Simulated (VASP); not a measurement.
Given:

```
CELL_PARAMETERS angstrom
     -1.59075     1.59075     2.91565
      1.59075    -1.59075     2.91565
      1.59075     1.59075    -2.91565
ATOMIC_POSITIONS crystal
  Sn 0.00000 0.00000 0.00000
```

Computed with PBEsol GGA, VASP's PBE PAW potentials (set 64) (plane waves; VASP). Settings: 400 eV cut-off, 14×14×14 Γ-centred mesh, first-order Methfessel-Paxton smearing of 0.10 eV, potentials Sn_d.

Energy and stress use the plane-wave basis of the starting cell.

Task: The ions, cell shape and volume are relaxed. Predict the relaxed structure.

Result: 
```
CELL_PARAMETERS angstrom
     -1.84120     1.84120     1.91215
      1.84120    -1.84120     1.91215
      1.84120     1.84120    -1.91215
ATOMIC_POSITIONS crystal
  Sn 0.00000 0.00000 0.00000
```
Space group I4/mmm (139), at a tolerance of 0.03 Å.

Task: How do energy and volume change from the first to the last step?

Result: The energy (σ→0) changes by -67.1 meV/atom and the volume by -12.1 %, in 21 ionic steps.

The starting cell comes from an Sn entry (I4/mmm) of the Crystallography Open Database. Its lengths are those of β-tin with a and c exchanged, and β-tin has another space group (I4₁/amd), so treat the start as a hypothetical structure, not a known phase of tin. It relaxes to a nearly body-centred cubic cell. This run relaxes it. Symmetry was kept, so distortions that lower it aren't found.
